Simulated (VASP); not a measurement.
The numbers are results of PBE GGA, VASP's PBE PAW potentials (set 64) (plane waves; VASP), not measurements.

Input for VASP

File POSCAR:
```
Al, (111) planes slid
1
    2.8637820000     0.0000000000     0.0000000000
   -1.4318910000     2.4801080000     0.0000000000
   -1.2529050000    -0.7233650000    21.0444170000
Al
9
Direct
  0.0000580000   0.0000290000   0.0001000000
  0.7315400000   0.3657700000   0.1112110000
  0.4630210000   0.7315110000   0.2223220000
  0.1945030000   0.0972510000   0.3334330000
  0.9259840000   0.4629920000   0.4445440000
  0.6574660000   0.8287330000   0.5556560000
  0.3889470000   0.1944740000   0.6667670000
  0.1204290000   0.5602140000   0.7778780000
  0.8519100000   0.9259550000   0.8889890000
```

**KPOINTS**
```
kpoints
0
gamma
 14 14 2
```

**INCAR**
```
SYSTEM = Al, (111) planes slid
PREC = Normal
ENCUT = 400
EDIFF = 1E-6
NELM = 100
ALGO = Normal
LREAL = Auto
LASPH = .TRUE.
ISMEAR = 1
SIGMA = 0.1
GGA = PE
LWAVE = .FALSE.
LCHARG = .FALSE.
NELMIN = 4
SYMPREC = 1E-4
LVHAR = .TRUE.
LORBIT = 11
```

POTCAR, in this order: Al (PBE.64 set). Program: vasp_std. Read from the step before: WAVECAR.

What VASP printed:

**OSZICAR**
```
       N       E                     dE             d eps       ncg     rms          rms(c)
DAV:   1    -0.331829296303E+02   -0.33183E+02   -0.63564E-03  4784   0.329E-01    0.734E-02
DAV:   2    -0.332003954892E+02   -0.17466E-01   -0.17638E-01  5172   0.171E+00    0.334E-01
DAV:   3    -0.331818656106E+02    0.18530E-01   -0.12339E-01  5544   0.141E+00    0.891E-03
DAV:   4    -0.331819848967E+02   -0.11929E-03   -0.13295E-03  4708   0.110E-01    0.565E-03
DAV:   5    -0.331819879698E+02   -0.30731E-05   -0.54190E-05  4754   0.228E-02    0.329E-03
DAV:   6    -0.331819876507E+02    0.31908E-06   -0.68947E-06  4202   0.888E-03
   1 F= -.33181988E+02 E0= -.33181636E+02  d E =-.105567E-02
```

File OUTCAR:
```
------------------------ aborting loop because EDIFF is reached ----------------------------------------
  FORCE on cell =-STRESS in cart. coord.  units (eV):
  Direction    XX          YY          ZZ          XY          YZ          ZX
  --------------------------------------------------------------------------------------
  Total       -0.1747923     -0.3794021      4.0617903      0.1771973      0.2730489      0.4729346
  in kB       -1.8736366     -4.0668946     43.5392191      1.8994171      2.9268714      5.0694894
  external PRESSURE =      12.5328960 kB  Pullay stress =       0.0000000 kB
  volume of cell :      149.47
      direct lattice vectors                 reciprocal lattice vectors
     2.863782000  0.000000000  0.000000000     0.349188590  0.201604124  0.027719157
    -1.431891000  2.480108000  0.000000000     0.000000000  0.403208247  0.013859578
    -1.252905000 -0.723365000 21.044417000     0.000000000  0.000000000  0.047518541
 POSITION                                       TOTAL-FORCE (eV/Angst)
 -----------------------------------------------------------------------------------
     -0.00000     -0.00000      0.00210         0.213334      0.123168      2.059341
      1.43189      0.82670      2.34037        -0.008964     -0.005175      0.002041
     -0.00000      1.65341      4.67864        -0.002225     -0.001285      0.002150
      0.00000     -0.00000      7.01690         0.002372      0.001369      0.013040
      1.43189      0.82670      9.35517         0.000000      0.000000      0.000000
     -0.00000      1.65341     11.69346        -0.002372     -0.001369     -0.013040
     -0.00000      0.00000     14.03172         0.002225      0.001285     -0.002150
     -1.43189      0.82670     16.36999         0.008964      0.005175     -0.002041
     -0.00000      1.65340     18.70826        -0.213334     -0.123168     -2.059341
 -----------------------------------------------------------------------------------
    total drift:                                0.000127      0.000073     -0.000163
  FREE ENERGIE OF THE ION-ELECTRON SYSTEM (eV)
  ---------------------------------------------------
  free  energy   TOTEN  =       -33.1819876507 eV

  energy  without entropy=      -33.1809319841  energy(sigma->0) =      -33.18163576

 total charge

# of ion       s       p       d       tot
------------------------------------------
    1        0.455   0.358   0.000   0.813
    2        0.427   0.337   0.000   0.764
    3        0.428   0.338   0.000   0.766
    4        0.429   0.336   0.000   0.765
    5        0.429   0.337   0.000   0.766
    6        0.429   0.336   0.000   0.765
    7        0.428   0.338   0.000   0.766
    8        0.427   0.337   0.000   0.764
    9        0.455   0.358   0.000   0.813
--------------------------------------------------
tot          3.909   3.074   0.000   6.983
```
(Selected blocks of OUTCAR.)

The cell is a supercell, built from Al (fcc). VASP warned that the highest band is occupied, so more bands are needed.
